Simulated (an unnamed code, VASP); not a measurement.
## CrCoN: VASP beside the unnamed code

```
CELL_PARAMETERS angstrom
5.47459 0.00000 0.00000
-2.73729 4.74113 0.00000
0.00000 0.00000 3.27829
ATOMIC_POSITIONS crystal
Co 0.25150 0.00000 0.00000
Co 0.74850 0.74850 0.00000
Co 0.00000 0.25150 0.00000
Cr 0.57290 0.00000 0.50000
Cr 0.42710 0.42710 0.50000
Cr 0.00000 0.57290 0.50000
N 0.00000 0.00000 0.50000
N 0.33330 0.66670 0.00000
N 0.66670 0.33330 0.00000
```

The cell was built by a generator and needn't be a form met in nature.

Alike in both runs: task single point; functional PBE; k mesh 4 × 4 × 6; no spin polarisation.

|  | VASP | unnamed code |
| --- | --- | --- |
| version | VASP 6.6.1 | unnamed code |
| potentials or method | VASP PAW PBE potentials, release 64 (Co, Cr_pv, N) | PAW plane waves |
| plane-wave cutoff (eV) | 520 | 420 |
| occupations | fermi-dirac, width 0.1 eV | fermi-dirac |
| valence electrons in the cell | 78 | 108 |

The unnamed code gave:

* gap on the k mesh at the Fermi level (eV): none
* pressure (GPa): -19.1
* largest component of the traceless stress (GPa): 6.33
* rms of the force components (eV/Å): 0.582

Task: What did VASP give for the same quantities?

Result: gap on the k mesh at the Fermi level (eV): none; pressure (GPa): -19.4; largest component of the traceless stress (GPa): 6.16; rms of the force components (eV/Å): 0.578.

Atom by atom the forces differ by 0.008 eV/Å (rms over components). A gap of «none» marks a metal or a gap that the smearing closes. The two sets of potentials don't hold the same shells in valence. The unnamed code warned: «structure_snapped_to_symmetry».

Caveats: so large a pressure means that the cell lies far from this level's equilibrium, or that cutoff or potentials fall short (VASP); the run has no spin polarisation; forces of over 1 eV/Å show positions far from the minimum, so gaps and moduli don't describe the material at rest. Spin polarisation is off, so any magnetic state and its effect on volume and gap are missing. With open d or f shells a metallic result of PBE can be an artefact of self-interaction; +U or a hybrid may open a gap.

Time and hardware:

- unnamed code: 3 s of wall time on 1 thread of an AMD EPYC 9R45 (Zen 5), started by `dft run input.yaml --threads 1 --pin off --max-ram 2560MiB --backend cpu --events-out ev --progress --plain --runs-dir out`.

Each run was timed once on a shared host, so it is rough. A run may also have computed things that aren't shown. The unnamed code was a development build.
